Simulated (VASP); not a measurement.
# From one sheet to two: GeSe monolayer, part 6 of 6

What are the lattice, gap and band positions of GeSe monolayer, and what does a second sheet change?

VASP 6.6.1, plane waves and PAW; the level of theory is named at each step.

So far. Step 15 (A rigid stacking): Energy at zero smearing: -22.40065 eV. Step 16 (Relaxing the bilayer): The run ended after 11 ionic steps, 0.026 eV below its first step, once the forces on the free atoms met EDIFFG = -0.004.

## (17) Levels and bands of the bilayer

Level of this step: optB86b-vdW; plane waves and PAW (Ge, Se) (VASP).

The same static run as for one sheet shows what the neighbour does to the levels.

INCAR

```
SYSTEM = GeSe
PREC = Normal
ENCUT = 350
EDIFF = 1E-06
NELM = 120
ISMEAR = 0
SIGMA = 0.03
LREAL = .FALSE.
ALGO = Fast
GGA = MK
AGGAC = 0
LUSE_VDW = .TRUE.
PARAM1 = 0.1234
PARAM2 = 1
LASPH = .TRUE.
NBANDS = 28
LORBIT = 11
LWAVE = .FALSE.
LCHARG = .FALSE.
KPAR = 4
IDIPOL = 3
LDIPOL = .TRUE.
DIPOL = 0.5 0.5 0.5
LVHAR = .TRUE.
LVACPOTAV = .TRUE.
NEDOS = 1500
```

POSCAR

```
GeSe
1.0
    4.1980486521      0.0000000000      0.0000000000
    0.0000000000      3.9782767816      0.0000000000
    0.0000000000      0.0000000000     25.3634889384
Ge Se
4 4
Direct
    0.0922796303      0.0000000000      0.4362097210
    0.6023278828      0.5000000000      0.3383434707
    0.1023278828      0.0000000000      0.6616565293
    0.5922796303      0.5000000000      0.5637902790
    0.5242062617      0.5000000000      0.4399711410
    0.0211862251      0.0000000000      0.3340788587
    0.5211862251      0.5000000000      0.6659211413
    0.0242062617      0.0000000000      0.5600288590
```

KPOINTS

```
Automatic mesh
0
Gamma
7 8 1
0 0 0
```

KPOINTS_OPT

```
Line mode
14
Line-mode
Reciprocal
  0.00000000   0.00000000   0.00000000 GAMMA
 -0.50000000   0.00000000   0.00000000 X

 -0.50000000   0.00000000   0.00000000 X
 -0.50000000  -0.50000000   0.00000000 S

 -0.50000000  -0.50000000   0.00000000 S
  0.00000000  -0.50000000   0.00000000 Y

  0.00000000  -0.50000000   0.00000000 Y
  0.00000000   0.00000000   0.00000000 GAMMA

  0.00000000   0.00000000   0.00000000 GAMMA
 -0.50000000  -0.50000000   0.00000000 S
```

Potentials, in the order of the species: Ge and Se (PBE family, release 64).

Command:

```
> mpirun -np 4 vasp_std
```

The program printed:

```text
[... set-up lines as in an earlier step ...]
 entering main loop
       N       E                     dE             d eps       ncg     rms          rms(c)
DAV:   1     0.233756147309E+03    0.23376E+03   -0.10999E+04  1120   0.784E+02
DAV:   2     0.815257770705E+01   -0.22560E+03   -0.21936E+03  1612   0.163E+02
DAV:   3    -0.219024476584E+02   -0.30055E+02   -0.29714E+02  1304   0.650E+01
DAV:   4    -0.230749180946E+02   -0.11725E+01   -0.11666E+01  1636   0.139E+01
DAV:   5    -0.231002717681E+02   -0.25354E-01   -0.25325E-01  1440   0.202E+00    0.618E+00
RMM:   6    -0.226307587757E+02    0.46951E+00   -0.92135E-01  1143   0.294E+00    0.372E+00
RMM:   7    -0.226507930752E+02   -0.20034E-01   -0.71719E-01  1246   0.253E+00    0.112E+00
RMM:   8    -0.226282277242E+02    0.22565E-01   -0.11349E-01  1278   0.129E+00    0.192E-01
RMM:   9    -0.226266966032E+02    0.15311E-02   -0.14355E-02  1471   0.462E-01    0.898E-02
RMM:  10    -0.226254471491E+02    0.12495E-02   -0.46411E-03  1528   0.218E-01    0.403E-02
RMM:  11    -0.226246042872E+02    0.84286E-03   -0.11969E-03  1473   0.111E-01    0.262E-02
RMM:  12    -0.226240316788E+02    0.57261E-03   -0.50967E-04  1499   0.696E-02    0.101E-02
RMM:  13    -0.226238908589E+02    0.14082E-03   -0.13367E-04  1522   0.377E-02    0.739E-03
RMM:  14    -0.226238570754E+02    0.33784E-04   -0.13331E-04  1418   0.443E-02    0.223E-03
RMM:  15    -0.226238539866E+02    0.30888E-05   -0.56043E-05  1305   0.184E-02    0.174E-03
RMM:  16    -0.226238692631E+02   -0.15276E-04   -0.67530E-05  1297   0.155E-02    0.108E-03
RMM:  17    -0.226239117169E+02   -0.42454E-04   -0.70153E-06  1179   0.768E-03    0.176E-03
RMM:  18    -0.226239697320E+02   -0.58015E-04   -0.13820E-05  1235   0.837E-03    0.598E-04
RMM:  19    -0.226239741765E+02   -0.44445E-05   -0.12632E-06   901   0.272E-03    0.420E-04
RMM:  20    -0.226239881038E+02   -0.13927E-04   -0.60332E-06  1070   0.488E-03    0.216E-04
RMM:  21    -0.226239904836E+02   -0.23798E-05   -0.63788E-07   800   0.215E-03    0.958E-05
RMM:  22    -0.226239929214E+02   -0.24377E-05   -0.76838E-07   815   0.211E-03    0.527E-05
RMM:  23    -0.226239942456E+02   -0.13242E-05   -0.56943E-07   777   0.177E-03    0.385E-05
RMM:  24    -0.226239943134E+02   -0.67801E-07   -0.68353E-08   532   0.114E-03
 -----------------------------------------------------------------------------
|                                                                             |
|           W    W    AA    RRRRR   N    N  II  N    N   GGGG   !!!           |
|           W    W   A  A   R    R  NN   N  II  NN   N  G    G  !!!           |
|           W    W  A    A  R    R  N N  N  II  N N  N  G       !!!           |
|           W WW W  AAAAAA  RRRRR   N  N N  II  N  N N  G  GGG   !            |
|           WW  WW  A    A  R   R   N   NN  II  N   NN  G    G                |
|           W    W  A    A  R    R  N    N  II  N    N   GGGG   !!!           |
|                                                                             |
|     Did not find any points to average over, which means that no vacuum     |
|     field-free region was found. Please increase the size of  your cell     |
|     in the dimension of the dipole correction to obtain accurate            |
|     workfunction values.                                                    |
|                                                                             |
 -----------------------------------------------------------------------------

   1 F= -.22623994E+02 E0= -.22623994E+02  d E =-.110079E-11
 Start KPOINTS_OPT (optional k-point list driver)
k-point batch [1-20\70]
       N       E                     dE             ncg
DAV:   1    -0.326688840527E+03   -0.95485E+04     1120
DAV:   2    -0.459561425288E+04   -0.42689E+04     1708
DAV:   3    -0.517657527086E+04   -0.58096E+03     1300
DAV:   4    -0.520146173901E+04   -0.24886E+02     1688
DAV:   5    -0.520185294433E+04   -0.39121E+00     1452
DAV:   6    -0.520186852901E+04   -0.15585E-01     1752
DAV:   7    -0.520186880255E+04   -0.27354E-03     1448
DAV:   8    -0.520186881534E+04   -0.12783E-04     1448
DAV:   9    -0.520186881601E+04   -0.67534E-06     1104
[...]
k-point batch [61-70\70]
       N       E                     dE             ncg
DAV:   1     0.373525848336E+03   -0.81405E+04      560
DAV:   2    -0.186736745272E+04   -0.22409E+04      760
DAV:   3    -0.215322072166E+04   -0.28585E+03      696
DAV:   4    -0.216192134815E+04   -0.87006E+01      744
DAV:   5    -0.216214166356E+04   -0.22032E+00      760
DAV:   6    -0.216215160079E+04   -0.99372E-02      804
DAV:   7    -0.216215182370E+04   -0.22291E-03      712
DAV:   8    -0.216215183579E+04   -0.12090E-04      672
DAV:   9    -0.216215183653E+04   -0.73660E-06      576
```

Wall time 3 min (4 MPI ranks of Intel Xeon Platinum 8375C at 2.90GHz (Ice Lake), shared host); peak memory 2.1 GiB.

From OUTCAR (step 17):

```text
   NELECT =      40.0000    total number of electrons

 E-fermi :  -0.9240

 k-point     1 :       0.0000    0.0000    0.0000
  band No.  band energies     occupation
    ...
     16      -3.1117      2.00000
     17      -2.9869      2.00000
     18      -2.8809      2.00000
     19      -2.2082      2.00000
     20      -1.7893      2.00000
     21       0.4371      0.00000
     22       1.2997      0.00000
     23       1.7819      0.00000
     24       1.9611      0.00000
     25       2.4660      0.00000
    ...

Total vdW correction in eV:      6.7923592

  Total       -0.8758717     -0.7950053     -0.0860475      0.0000000      0.0000000      0.0000000
  in kB       -3.3128337     -3.0069704     -0.3254599      0.0000000      0.0000000      0.0000000
  external PRESSURE =      -2.2150880 kB  Pullay stress =       0.0000000 kB

 POSITION                                       TOTAL-FORCE (eV/Angst)
 -----------------------------------------------------------------------------------
      0.38739      0.00000     11.06380        -0.001051      0.000000      0.000766
      2.52860      1.98914      8.58157        -0.000831      0.000000      0.001564
      0.42958      0.00000     16.78192        -0.000831      0.000000     -0.001564
      2.48642      1.98914     14.29969        -0.001051      0.000000     -0.000766
      2.20064      1.98914     11.15920         0.003004      0.000000      0.001746
      0.08894      0.00000      8.47341        -0.001122      0.000000      0.002723
      2.18797      1.98914     16.89008        -0.001122      0.000000     -0.002723
      0.10162      0.00000     14.20429         0.003004      0.000000     -0.001746
 -----------------------------------------------------------------------------------
    total drift:                               -0.002680      0.000000      0.000000

  FREE ENERGIE OF THE ION-ELECTRON SYSTEM (eV)
  ---------------------------------------------------
  free  energy   TOTEN  =       -22.6239943134 eV

  energy  without entropy=      -22.6239943134  energy(sigma->0) =      -22.62399431

Total vdW correction in eV:      6.7923593

 vacuum level on the upper side and lower side of the slab         3.687         3.687

[... 12 parts as in an earlier step ...]

[... 6 further parts left out ...]
```

This step gave:

- electronic cycles: 24
- Fermi energy: -0.924 eV
- least gap on mesh and path: 0.9385 eV
- least direct gap on mesh and path: 1.005 eV
- vacuum levels: 3.687, 3.687 eV
- ionisation potentials of the upper and lower face: 4.741, 4.741 eV
- electron affinities of the upper and lower face: 3.802, 3.802 eV

The electronic bands at the labelled points (eV, zero at the valence-band top; v1 is the highest filled band, c1 the lowest empty one):

| point | v4 | v3 | v2 | v1 | c1 | c2 | c3 | c4 |
| --- | --- | --- | --- | --- | --- | --- | --- | --- |
| Γ | -1.93 | -1.83 | -1.15 | -0.74 | 1.49 | 2.35 | 2.84 | 3.01 |
| 0.46 of the way | -1.66 | -0.97 | -0.95 | -0.71 | 1.33 | 2.31 | 2.31 | 2.64 |
| X | -0.50 | -0.50 | -0.30 | -0.30 | 1.30 | 1.30 | 1.54 | 1.55 |
| 0.46 of the way | -1.58 | -1.58 | -1.25 | -1.25 | 2.20 | 2.20 | 3.06 | 3.06 |
| S | -2.58 | -2.58 | -1.36 | -1.36 | 2.57 | 2.57 | 3.37 | 3.37 |
| 0.46 of the way | -2.16 | -2.16 | -1.35 | -1.35 | 2.26 | 2.26 | 3.33 | 3.33 |
| Y | -0.89 | -0.89 | -0.51 | -0.51 | 1.07 | 1.07 | 1.54 | 1.54 |
| 0.54 of the way | -1.70 | -1.10 | -1.01 | -0.63 | 1.29 | 2.26 | 2.33 | 2.59 |
| Γ | -1.93 | -1.83 | -1.15 | -0.74 | 1.49 | 2.35 | 2.84 | 3.01 |
| 0.54 of the way | -1.58 | -1.45 | -0.74 | -0.43 | 1.41 | 1.76 | 1.98 | 2.50 |
| S | -2.58 | -2.58 | -1.36 | -1.36 | 2.57 | 2.57 | 3.37 | 3.37 |

Of the projections kept (Ge, Se), the largest for each band there; the rest of the weight can lie on other orbitals:

| point | v4 | v3 | v2 | v1 | c1 | c2 | c3 | c4 |
| --- | --- | --- | --- | --- | --- | --- | --- | --- |
| Γ | Se 0.79 | Se 0.80 | Se 0.76 | Se 0.80 | Ge 0.78 | Ge 0.80 | Ge 0.58 | Ge 0.59 |
| X | Se 0.51 | Se 0.51 | Ge 0.50 | Ge 0.50 | Ge 0.60 | Ge 0.60 | Ge 0.58 | Ge 0.58 |
| S | Se 0.64 | Se 0.64 | Se 0.66 | Se 0.66 | Ge 0.68 | Ge 0.68 | Ge 0.56 | Ge 0.56 |
| Y | Ge 0.54 | Ge 0.54 | Ge 0.57 | Ge 0.57 | Ge 0.56 | Ge 0.56 | Ge 0.61 | Ge 0.61 |
| Γ | Se 0.79 | Se 0.80 | Se 0.76 | Se 0.80 | Ge 0.78 | Ge 0.80 | Ge 0.58 | Ge 0.59 |
| S | Se 0.64 | Se 0.64 | Se 0.66 | Se 0.66 | Ge 0.68 | Ge 0.68 | Ge 0.56 | Ge 0.56 |

Zero at the Fermi level. The planar average of the electrostatic potential by height:

| height (Å) | planar average of the electrostatic potential (eV) |
| --- | --- |
| 0.0 | 4.61 |
| 0.5 | 4.61 |
| 1.0 | 4.61 |
| 1.5 | 4.61 |
| 2.0 | 4.61 |
| 2.5 | 4.61 |
| 3.0 | 4.61 |
| 3.5 | 4.61 |
| 4.0 | 4.61 |
| 4.5 | 4.61 |
| 5.0 | 4.61 |
| 5.5 | 4.60 |
| 6.0 | 4.56 |
| 6.5 | 4.43 |
| 7.0 | 3.89 |
| 7.5 | 1.79 |
| 8.0 | -6.80 |
| 8.5 | -9.90 |
| 9.0 | -7.70 |
| 9.5 | 0.459 |
| 10.0 | 1.32 |
| 10.5 | -5.45 |
| 11.0 | -9.98 |
| 11.5 | -8.85 |
| 12.0 | 0.00384 |
| 12.5 | 3.14 |
| 13.0 | 2.76 |
| 13.5 | -2.44 |
| 14.0 | -9.72 |
| 14.5 | -9.73 |
| 15.0 | -2.78 |
| 15.5 | 1.65 |
| 16.0 | -1.24 |
| 16.5 | -9.16 |
| 17.0 | -9.84 |
| 17.5 | -4.13 |
| 18.0 | 2.61 |
| 18.5 | 4.12 |
| 19.0 | 4.49 |
| 19.5 | 4.58 |
| 20.0 | 4.60 |
| 20.5 | 4.61 |
| 21.0 | 4.61 |
| 21.5 | 4.61 |
| 22.0 | 4.61 |
| 22.5 | 4.61 |
| 23.0 | 4.61 |
| 23.5 | 4.61 |
| 24.0 | 4.61 |
| 24.5 | 4.61 |
| 25.0 | 4.61 |

Density of states in the PAW spheres, an atom over height of the layer and energy from the Fermi level.

Ten even steps from '_' (0.00 states/eV) to '@' (0.89 states/eV), each cell a mean:
```
________________
________________
::............::
++----====----++
++----++++----++
==::::====::::==
**..::****::..**
##::::****::::##
%%::--####--::%%
**::::****::::**
++::::****::::++
==::::====::::==
......::::......
::....----....::
..____....____..
________________
________________
________________
__..________..__
......____......
..--::....::--..
::@@##::::##@@::
```
Columns: height of the layer (Å) from 8.5 to 16.9 (not evenly spaced); rows upwards: energy from the Fermi level (eV) from -7.9 to 0.5.

The map of layer states is cut here 0.5 eV above the Fermi level, so it leaves out the states above that.

The vacuum level lies 4.74 eV above the highest filled level at the upper face; both faces agree, as the slab has next to no dipole.

The program found no field-free point at its default tolerance, but its printed level agrees with the flat part of the planar average.

## (18) Putting the energies together

This step: monolayer and bilayer, optB86b-vdW; plane waves and PAW (VASP 6.6.1).

This step runs nothing: it gathers the runs above.

Numbers from this step:

```
polarisability per area of the slab or monolayer : 0.4097 Å
gap with spin orbit                              : 1.054 eV
binding energy                                   : -33.90 meV/Å²
interlayer gap                                   : 3.045 Å
bilayer gap                                      : 0.9385 eV
bilayer level below vacuum                       : 4.741 eV
lattice a                                        : 4.198 Å
lattice b                                        : 3.978 Å
thickness                                        : 2.632 Å
monolayer gap                                    : 1.092 eV
ionisation potential at the upper face           : 4.599 eV
```

VASP counts both for electrons: a positive EFIELD is a field along -c, and a positive dipole, in electrons times A, points along -c. Field, by row:

| EFIELD (eV/Å) | dipole along z of the monolayer (e Å) | energy change of the monolayer (eV) |
| --- | --- | --- |
| -0.1 | -0.04751 | -0.002378 |
| 0 | 0 | 0 |
| 0.1 | 0.04753 | -0.002379 |

Rigid sheets, 3.1 Å apart. Stackings, by row:

| stacking | energy above the lowest (meV/Å²) |
| --- | --- |
| same orientation, shift 0.00 0.00 | 0 |
| same orientation, shift 0.00 0.50 | 0.5173 |
| turned by 180 degrees, shift 0.50 0.00 | 0.8007 |
| turned by 180 degrees, shift 0.00 0.50 | 1.942 |
| same orientation, shift 0.50 0.00 | 2.025 |
| turned by 180 degrees, shift 0.00 0.00 | 2.852 |
| turned by 180 degrees, shift 0.50 0.50 | 11.81 |
| same orientation, shift 0.50 0.50 | 15.41 |

The polarisability is the slope of the dipole against the field, as a volume for each unit of area.

## (19) Summary of results

```
lattice a                                        : 4.20 Å
monolayer gap                                    : 1.09 eV
gap with spin orbit                              : 1.05 eV
binding energy                                   : -33.9 meV/Å²
interlayer gap                                   : 3.05 Å
bilayer gap                                      : 0.939 eV
polarisability per area of the slab or monolayer : 0.410 Å
```

What this shows: The monolayer relaxes to a = 4.198 Å and b = 3.978 Å and has a gap of 1.09 eV (1.05 eV with spin-orbit coupling). The ionisation potential is 4.60 eV at both faces. Of 8 rigid stackings the lowest has the upper sheet in the same orientation and shifted by (0.00, 0.00) in cell vectors, and the highest lies 15.4 meV/Å² above it. Relaxed, the sheets lie 3.05 Å apart and bind by 33.9 meV/Å². The next stacking lies close, and only the lowest was relaxed, so the order could change. The second sheet narrows the gap, to 0.94 eV. All runs are without spin polarisation. The bilayer keeps the monolayer's lattice, and only high-symmetry stackings were tried. Semilocal gaps are too small. Levels against the vacuum, binding and the bilayer's gap are without spin-orbit coupling.

[Lines on the potential files, build, host, timing and source positions are cut from VASP's logs without a mark.]

[Logs are printed without paths, hosts, clocks, repeated set-up lines and the standing remarks that a program may print on its own settings, such as how far it seeks lower states.]

[Hosts, paths, dates, database ids (printed as entryN), source tags and the programs' standing remarks are cut or masked in the printed files.]

[Runs that stopped without an error message from VASP are left out.]

[In band tables of VASP the shares of atoms and orbitals are scaled to a sum of 1 inside the atoms' spheres.]
